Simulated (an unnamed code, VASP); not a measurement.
# Cross-check of GaAs between VASP and the unnamed code

Aim: how closely do two programs agree when they are given the same cell, functional and k mesh? The structure shown is the end of the unnamed-code relaxation below.

Main program and level: unnamed code; plane waves, with VASP 6.6.1 beside it; PBEsol.

**1. The starting structure**

It takes space group I4/mmm (No. 139, tetragonal). The conventional cell has a = 3.774 Å, b = 3.774 Å, c = 5.144 Å, α = 90.00°, β = 90.00°, γ = 90.00°. As has 6 Ga at 2.57 to 2.67 Å nearest. Nearest to Ga lie 6 As at 2.57 to 2.67 Å. Farther neighbours are not listed.

**2. The unnamed code: relaxation, PBEsol**

The unnamed code runs on its PAW soft_1 files.

This run makes the geometry at which the two programs are then compared.

The input, input.yaml:

```yaml
crystal:
  lattice:
    - [3.778195525, 0.0, 0.0]
    - [0.0, 3.778195525, 0.0]
    - [0.0, 0.0, 5.144298]
  atoms:
    - { symbol: As, position: [0.0, 0.0, 0.5] }
    - { symbol: As, position: [0.5, 0.5, 0.0] }
    - { symbol: Ga, position: [0.0, 0.0, 0.0] }
    - { symbol: Ga, position: [0.5, 0.5, 0.5] }
kpoints:
  mp_grid: { grid: [12, 12, 8] }
scf:
  occupations: { method: fermi_dirac, width: 0.05 }
hamiltonian:
  xc: pbesol
  pseudopotentials: { kind: paw, paw: { folder: soft_1 }, xc_functional: pbe }
basis:
  ecutwfc: 600
output:
  forces: true
  stress: true
  write_density: true
  write_potential: true
  elf: true
  volumetric_format: npy
relax:
  f_tol: 0.005
  max_steps: 70
  cell: { stress_tol: 0.02, p_target: 0, fix: [c, alpha, beta, gamma] }
```

On the command line:

```console
dft run input.yaml --threads 4 --pin off --max-ram 10240MiB --backend cpu --events-out ev --progress --plain --runs-dir out
```

Numbers of over 12 decimals in the logs are rounded to 6 here.

The log of the run:

```text
Engine: dft, aarch64-unknown-linux-gnu
Pseudopotentials: kind: paw
Pseudopotential: As, paw, valence charge 15, recommended cutoff 420 eV (normal), soft_1/As.paw
Pseudopotential: Ga, paw, valence charge 13, recommended cutoff 420 eV (normal), soft_1/Ga.paw
Functional definition: PBEsol
  exchange = pbesol_x
  correlation = pbesol_c
Crystal: 4 atoms, lattice volume = 73.434 Å³
Basis set: ecut = 600 eV, 2469 PW (Γ), exchange–correlation on 64×64×90 points (8 copies of the dense FFT grid, shifted against one another)
Bands: 34, of which v1, the nominal top of the filled ones, is band 28 counted from 1 (27 counted from 0)
Symmetry: 32 space group operations
Space group: I4/mmm (ITA 139), of the structure as read, at distance tolerance 4.2e-5 Å
k-points: 140 of 1152
Non-local potential: As, projectors of the file, l = 0: 2, l = 1: 2, l = 2: 3, l = 3: 1
Non-local potential: Ga, projectors of the file, l = 0: 2, l = 1: 2, l = 2: 3, l = 3: 1
PAW form: soft (Blöchl's): semilocal exchange-correlation on the pseudo side does not see the compensation charge
PAW frozen core: As, regenerated for the run's functional, and the local potential with it (the file was generated under x = pbe(κ = 0.804, μ = 0.219515), c = pbe(β = 0.066725))
PAW frozen core: Ga, regenerated for the run's functional, and the local potential with it (the file was generated under x = pbe(κ = 0.804, μ = 0.219515), c = pbe(β = 0.066725))
PAW one-centre angular grid: As, 590 points (default); XC on 64 Gauss nodes
PAW one-centre angular grid: Ga, 590 points (default); XC on 64 Gauss nodes
Initial density: superposition of atomic densities (chi_scale 0.1, normalization cell, long waves kept (reshape's long-wave potential 0.00 eV rms))
Initial wavefunctions: pseudopotential atomic-orbital guess
Functional: x = pbesol(κ = 0.804, μ = 0.123457), c = pbesol(β = 0.046)
SCF iter   1: F=—  HF=-17112.754440 eV  |F-HF|=—  |Δ(HF+E_count)|=         —  Δρ=3.59e-2  dr2=3.85e-1  ethr=3.10e-3  ⟨swp⟩=5.5  Hψ=17134  notcnv=0  defer=3
preconditioner: auto → Kerker (q_TF=auto, 2.608 Å⁻¹)  [metal: Δε(μ)=0.026 eV  Ē_g=14.805 eV  σ=0.050 eV  W_gap=0.13  n_scr=20 (ndim 8)  ℏωp=26.0 eV  f_vac=0.000  D(μ)=2.24/eV (n_scr^D=14)]
SCF iter   2: F=—  HF=-17112.685907 eV  |F-HF|=—  |Δ(HF+E_count)|=   6.85e-2  Δρ=2.08e-2  dr2=1.39e-1  ethr=6.88e-4  ⟨swp⟩=2.0  Hψ=6501  notcnv=0  defer=144
SCF iter   3: F=—  HF=-17112.644717 eV  |F-HF|=—  |Δ(HF+E_count)|=   4.12e-2  Δρ=2.06e-3  dr2=2.91e-3  ethr=2.47e-4  ⟨swp⟩=3.0  Hψ=9179  notcnv=0  defer=144
SCF iter   4: F=—  HF=-17112.644372 eV  |F-HF|=—  |Δ(HF+E_count)|=   3.45e-4  Δρ=1.38e-3  dr2=9.14e-4  ethr=5.19e-6  ⟨swp⟩=2.0  Hψ=9222  notcnv=0  defer=144
SCF iter   5: F=—  HF=-17112.645095 eV  |F-HF|=—  |Δ(HF+E_count)|=   7.24e-4  Δρ=4.56e-4  dr2=1.55e-4  ethr=1.63e-6  ⟨swp⟩=2.7  Hψ=9483  notcnv=0  defer=144
SCF iter   6: F=—  HF=-17112.644995 eV  |F-HF|=—  |Δ(HF+E_count)|=   1.00e-4  Δρ=2.13e-4  dr2=3.35e-5  ethr=2.76e-7  ⟨swp⟩=2.0  Hψ=7203  notcnv=0  defer=144
SCF iter   7: F=—  HF=-17112.645003 eV  |F-HF|=—  |Δ(HF+E_count)|=   8.33e-6  Δρ=7.15e-5  dr2=4.38e-6  ethr=5.97e-8  ⟨swp⟩=2.0  Hψ=8012  notcnv=0  defer=144
SCF iter   8: F=—  HF=-17112.645002 eV  |F-HF|=—  |Δ(HF+E_count)|=   9.39e-7  Δρ=1.78e-5  dr2=2.91e-7  ethr=7.83e-9  ⟨swp⟩=2.0  Hψ=8553  notcnv=0  defer=144
SCF iter   9: F=-17112.645002 eV  HF=-17112.645002 eV  |F-HF|=5.92e-9  |Δ(HF+E_count)|=   2.62e-8  Δρ=3.81e-6  dr2=9.46e-9  ethr=1.79e-10  ⟨swp⟩=7.1  Hψ=27436  notcnv=0
SCF 1 converged in 9 iterations: F = -17112.645002 eV  dr2 = 9.46e-9
  greatest PAW one-centre occupation: 0.999 electrons in one spin orbital (limit 2), on the As atom at site 1 (counted from 0), in its partial waves of l = 2
relax step   1: F+E_penalty+E_count = -17112.64500217 eV  Δ(F+E_penalty+E_count) = +0.000e0 eV  max|allowed force component| = 1.016e-29 eV/Å  Δτ_max = 0.0000 Å  P = +1.611 GPa  Ω = 73.434 Å³  fix = [c, alpha, beta, gamma]  reactions: c +5.268 GPa  (9 SCF iters, dr2 threshold 1.00e-7 eV, accepted)
[...]
relax step   2: F+E_penalty+E_count = -17112.64510806 eV  Δ(F+E_penalty+E_count) = -1.059e-4 eV  max|allowed force component| = 3.451e-30 eV/Å  Δτ_max = 0.0000 Å  P = +1.796 GPa  Ω = 73.272 Å³  energy of the carried Pulay correction = +2.512e-6 eV  fix = [c, alpha, beta, gamma]  reactions: c +5.362 GPa  (4 SCF iters, dr2 threshold 1.18e-7 eV, accepted)
[...]
relax step   3: F+E_penalty+E_count = -17112.64510552 eV  Δ(F+E_penalty+E_count) = +2.537e-6 eV  max|allowed force component| = 3.254e-30 eV/Å  Δτ_max = 0.0000 Å  P = +1.796 GPa  Ω = 73.272 Å³  fix = [c, alpha, beta, gamma]  reactions: c +5.363 GPa  stress off target by 1.29e-2 GPa on what of the cell is left free  SCF on the basis re-selected at this cell (its energy is not comparable with the rows above)  (6 SCF iters)
basis re-selected at this cell: Δ(F+E_penalty+E_count) = +2.537e-6 eV, ΔP = +0.000 GPa vs the last step (what re-selecting the basis moved, of the pressure what is left beyond the Pulay correction that the steps carried, after the strain that the cell walked since its last selection, with what the two solves' SCF thresholds leave and, on support functions, any second-order correction that the steps lacked; it is no m [...]
SCF converged after 6 iterations
Free energy (F): -17112.645106 eV
Harris-Foulkes:  -17112.645106 eV  (|F-HF|=3.64e-12)
Internal energy: -17112.627130 eV  (E = F + TS)
E sigma→0 (E₀):  -17112.636118 eV
Entropy (-TS):   -0.017975 eV (-4.494 meV/atom)
Fermi energy:    10.692366 eV
--- Per-component energies (eV) ---
  E_band       = -491.175080
  E_kinetic    = 419.903616
  E_local      = -6082.787592  (includes V_loc(G=0)·N_el)
  E_nonlocal   = -970.449188
  E_hartree    = 3718.451978
  E_xc         = -267.326521
  E_vxc        = -261.677625  (∫ρ·V_xc dr)
  E_paw        = -7842.228932  (= ΣΔE_a)
  E_vpaw       = -1033.068164  (= ΣTr[D̂ρ^β])
  E_aug_tail   = -0.000001  (compensation charges beyond the density's cutoff)
  E_ewald      = -6091.849309
  E_core_change = 3.658819  (= ΣΔE_core)
  E_smearing   = -0.017975  (= −TS)
  E_closure    = 0.000000  (closes the sum)
  Σ components = -17112.645106   (vs F -17112.645106, Δ=0.00e0)
--- Forces (eV/Å), atoms counted from 1 ---
  atom   1  As     0.00000000    -0.00000000     0.00000000
  atom   2  As     0.00000000    -0.00000000    -0.00000000
  atom   3  Ga     0.00000000     0.00000000     0.00000000
  atom   4  Ga     0.00000000     0.00000000     0.00000000
  max |Σ_I F_I| component: 5.92e-30 eV/Å
--- Stress (GPa, compression-positive) ---
        0.012882       0.000000      -0.000000
        0.000000       0.012882      -0.000000
       -0.000000      -0.000000       5.362559
  P = ⅓ Tr σ = 1.7961 GPa (17.961 kbar)
--- Band table (eV; the first three rows and the last of 140) ---
  k-point 0: bands = [... 24 lower, 7.8282, 7.8282, 10.4345, 10.9177, 10.9177, 11.1721, 13.9899, 17.9525, ... 2 higher]
  k-point 1: bands = [... 24 lower, 7.9107, 7.9107, 9.4693, 10.7292, 10.7292, 12.3035, 14.0705, 17.7373, ... 2 higher]
  k-point 2: bands = [... 24 lower, 8.1539, 8.1539, 8.3888, 10.2526, 10.2526, 13.7901, 14.3121, 16.0222, ... 2 higher]
  k-point 139: bands = [... 24 lower, 6.0966, 6.0966, 6.0966, 6.0966, 13.7113, 13.7113, 15.2443, 15.2443, ... 2 higher]
--- Relaxed structure (2 steps of the walk, 2 accepted, 1 SCFs on fresh bases) ---
  F+E_penalty+E_count = -17112.64510552 eV   max|allowed force component| = 3.254e-30 eV/Å   (the final SCF, on the basis selected at the relaxed cell)
  cell:  # Å, volume = 73.2717 Å³
    - [3.774028, 0, 0]
    - [0, 3.774028, 0]
    - [0, 0, 5.144298]
  atoms:
    - { symbol: As, position: [0, 0, 0.5] }
    - { symbol: As, position: [0.500000, 0.500000, 0] }
    - { symbol: Ga, position: [0.0, 0, 0] }
    - { symbol: Ga, position: [0.500000, 0.500000, 0.5] }
```

Elapsed: 27 s, on 4 threads of Arm Neoverse V1, shared host; peak memory 0.82 GiB.

**3. VASP: single point, PBEsol**

The same cell, functional, mesh and smearing now go to VASP, with its own data sets.

Lines of VASP's logs that name or quote its potential files are left out.

The input, INCAR:

```
SYSTEM = GaAs
PREC = Accurate
ENCUT = 500
EDIFF = 1E-06
NELM = 120
ISMEAR = -1
SIGMA = 0.05
LREAL = .FALSE.
ALGO = Normal
GGA = PS
NBANDS = 24
LORBIT = 11
LWAVE = .FALSE.
LCHARG = .FALSE.
ISIF = 2
LASPH = .TRUE.
GGA_COMPAT = .FALSE.
KPAR = 2
```

The input, POSCAR:

```
GaAs
1.0
    3.7740281154      0.0000000000      0.0000000000
    0.0000000000      3.7740281154      0.0000000000
    0.0000000000      0.0000000000      5.1442980000
As Ga
2 2
Direct
    0.0000000000      0.0000000000      0.5000000000
    0.5000000000      0.5000000000      0.0000000000
    0.0000000000      0.0000000000      0.0000000000
    0.5000000000      0.5000000000      0.5000000000
```

The input, KPOINTS:

```
Automatic mesh
0
Gamma
12 12 8
0 0 0
```

PAW data sets: As and Ga_d (PBE family, release 64).

On the command line:

```console
mpirun -np 2 vasp_std
```

The log of the run:

```text
[banner, memory and clock lines left out]
running    2 mpi-ranks, on    1 nodes
 distrk:  each k-point on    1 cores,    2 groups
 distr:  one band on    1 cores,    1 groups

 POSCAR found type information on POSCAR AsGa
 POSCAR found :  2 types and       4 ions
|                                                                             |
|               ----> ADVICE to this user running VASP <----                  |
|                                                                             |
|     You enforced a specific xc type in the INCAR file but a different       |
|     [... a line on the potential file left out ...]
|     I HOPE YOU KNOW WHAT YOU ARE DOING!                                     |
|                                                                             |

 LDA part: xc-table for (Slater+PW92), standard interpolation
 POSCAR, INCAR and KPOINTS ok, starting setup
 FFT: planning ... GRIDC
 FFT: planning ... GRID_SOFT
 FFT: planning ... GRID
 WAVECAR not read
 entering main loop
       N       E                     dE             d eps       ncg     rms          rms(c)
DAV:   1     0.222810484101E+03    0.22281E+03   -0.17207E+04  7032   0.223E+03
DAV:   2     0.552222857414E+01   -0.21729E+03   -0.21165E+03  7328   0.451E+02
DAV:   3    -0.167359141224E+02   -0.22258E+02   -0.21980E+02  8176   0.115E+02
DAV:   4    -0.172782699863E+02   -0.54236E+00   -0.54091E+00  7888   0.194E+01
DAV:   5    -0.172891326128E+02   -0.10863E-01   -0.10857E-01  8224   0.261E+00    0.353E+00
DAV:   6    -0.171016503692E+02    0.18748E+00   -0.45810E-01  9712   0.119E+01    0.199E+00
DAV:   7    -0.170848624584E+02    0.16788E-01   -0.79040E-02  9392   0.235E+00    0.679E-01
DAV:   8    -0.170826358471E+02    0.22266E-02   -0.11664E-02  8864   0.146E+00    0.977E-02
DAV:   9    -0.170825541872E+02    0.81660E-04   -0.13419E-03  8816   0.584E-01    0.598E-02
DAV:  10    -0.170825504030E+02    0.37842E-05   -0.10229E-04  8608   0.874E-02    0.327E-02
DAV:  11    -0.170825483749E+02    0.20280E-05   -0.40295E-05  9224   0.833E-02    0.527E-03
DAV:  12    -0.170825476288E+02    0.74611E-06   -0.62380E-06  7752   0.289E-02
   1 F= -.17082548E+02 E0= -.17073548E+02  d E =-.179983E-01
```

OUTCAR, selected parts (step 3):

```text
ion  position               nearest neighbor table
   1  0.000  0.000  0.500-   3 2.57   3 2.57   4 2.67   4 2.67   4 2.67   4 2.67
   2  0.500  0.500  0.000-   4 2.57   4 2.57   3 2.67   3 2.67   3 2.67   3 2.67
   3  0.000  0.000  0.000-   1 2.57   1 2.57   2 2.67   2 2.67   2 2.67   2 2.67
   4  0.500  0.500  0.500-   2 2.57   2 2.57   1 2.67   1 2.67   1 2.67   1 2.67

  LATTYP: Found a simple tetragonal cell.
 ALAT       =     3.7740281154
 C/A-ratio  =     1.3630788756

 Subroutine GETGRP returns: Found 16 space group operations
 (whereof 16 operations were pure point group operations)

The static configuration has the point symmetry D_4h.

 Found    140 irreducible k-points:

   k-points           NKPTS =    140   k-points in BZ     NKDIM =    140   number of bands    NBANDS=     24

   dimension x,y,z NGX =    28 NGY =   28 NGZ =   40
   dimension x,y,z NGXF=    56 NGYF=   56 NGZF=   80

   ENCUT  =  500.0 eV  36.75 Ry    6.06 a.u.   6.88  6.88  9.38*2*pi/ulx,y,z

   NELECT =      36.0000    total number of electrons

 k-points in reciprocal lattice and weights: Automatic mesh
   0.00000000  0.00000000  0.00000000       0.001
   0.08333333  0.00000000  0.00000000       0.003
   0.16666667  0.00000000  0.00000000       0.003
   0.25000000  0.00000000  0.00000000       0.003
   0.33333333  0.00000000  0.00000000       0.003
   0.41666667  0.00000000  0.00000000       0.003
   0.50000000  0.00000000  0.00000000       0.002
   0.08333333  0.08333333  0.00000000       0.003
   0.16666667  0.08333333  0.00000000       0.007
[...]
0.50000000  0.41666667  0.50000000       0.003
   0.50000000  0.50000000  0.50000000       0.001

 average (electrostatic) potential at core
       1 -48.5053       2 -48.5053       3 -64.3092       4 -64.3092

 E-fermi :   5.7658

 k-point     1 :       0.0000    0.0000    0.0000
  band No.  band energies     occupation
    ...
     13      -0.1430      2.00000
     14       1.9209      2.00000
     15       2.8967      2.00000
     16       2.8967      2.00000
     17       5.5093      1.98823
     18       5.9938      0.02071
     19       5.9938      0.02071
     20       6.2536      0.00012
     21       9.0528      0.00000
     22      13.0075      0.00000
    ...

 k-point     2 :       0.0833    0.0000    0.0000
  band No.  band energies     occupation
    ...
     14       1.2420      2.00000
     15       2.9763      2.00000
     16       3.5110      2.00000
     17       4.8912      2.00000
     18       5.3673      1.99931
     19       6.0518      0.00654
     20       7.2786      0.00000
     21       9.3702      0.00000
     22      12.5437      0.00000
     23      12.6029      0.00000
    ...

 k-point     3 :       0.1667    0.0000    0.0000
  band No.  band energies     occupation
    ...
     14       0.3106      2.00000
     15       3.2129      2.00000
     16       3.6736      2.00000
     17       4.3126      2.00000
     18       4.9624      2.00000
     19       6.2093      0.00028
     20       8.2756      0.00000
     21      10.2756      0.00000
     22      11.3372      0.00000
     23      11.5222      0.00000
    ...

  Total        0.1052471      0.1052471      2.5664864      0.0000000      0.0000000      0.0000000
  in kB        2.3013582      2.3013582     56.1194200      0.0000000      0.0000000      0.0000000
  external PRESSURE =      20.2407121 kB  Pullay stress =       0.0000000 kB

  energy-cutoff  :      500.00
  volume of cell :       73.27
      direct lattice vectors                 reciprocal lattice vectors
     3.774028115  0.000000000  0.000000000     0.264968879  0.000000000  0.000000000
     0.000000000  3.774028115  0.000000000     0.000000000  0.264968879  0.000000000
     0.000000000  0.000000000  5.144298000     0.000000000  0.000000000  0.194389983

 POSITION                                       TOTAL-FORCE (eV/Angst)
 -----------------------------------------------------------------------------------
      0.00000      0.00000      2.57215        -0.000000     -0.000000     -0.000000
      1.88701      1.88701      0.00000        -0.000000     -0.000000     -0.000000
      0.00000      0.00000      0.00000        -0.000000     -0.000000     -0.000000
      1.88701      1.88701      2.57215         0.000000      0.000000      0.000000
 -----------------------------------------------------------------------------------
    total drift:                                0.000000      0.000000      0.000000

  FREE ENERGIE OF THE ION-ELECTRON SYSTEM (eV)
  ---------------------------------------------------
  free  energy   TOTEN  =       -17.0825476288 eV

  energy  without entropy=      -17.0645493155  energy(sigma->0) =      -17.07354847

 total charge
# of ion       s       p       d       tot
------------------------------------------
    1        1.263   1.464   0.042   2.769
    2        1.263   1.464   0.042   2.769
    3        0.933   0.668   9.994  11.596
    4        0.933   0.668   9.994  11.596
--------------------------------------------------
tot          4.392   4.265  20.072  28.728

[... 3 further parts left out ...]
```

The run ends at a pressure of 2.02 GPa.

**4. Side by side**

Known differences besides the potentials themselves: the data sets hold 56 valence electrons in the unnamed code (on its PAW soft_1 files) and 36 in VASP; the cutoff is 600 eV in the unnamed code and 500 eV in VASP; the unnamed code makes its cores anew for this functional, VASP keeps those of its PBE data sets; the unnamed code's pressure holds a Pulay correction, VASP's none. Total energies have different zeros and are not compared.

The two programs side by side:

```
      quantity  unnamed  VASP  difference
pressure (GPa)    1.80  2.02       -0.23
```

**5. What came out**

```json
{"difference in pressure (single point, PBEsol)": "-0.23 GPa"}
```

What this shows: The difference in pressure is -0.23 GPa (single point, PBEsol), within the 1 GPa picked in this series as the mark of a large difference. The data sets hold unlike numbers of valence electrons (56 in the unnamed code and 36 in VASP), so part of the differences may come from the potentials. How closely two codes agree says nothing of how well the functional describes the real material.

[Lines on the potential files, build, host, timing and source positions are cut from VASP's logs without a mark.]

[Logs are printed without paths, hosts, clocks, repeated set-up lines and the standing remarks that a program may print on its own settings, such as how far it seeks lower states.]

[Hosts, paths, dates, database ids (printed as entryN), source tags and the programs' standing remarks are cut or masked in the printed files.]

[VASP runs that did not converge can be left out without a line of their own.]
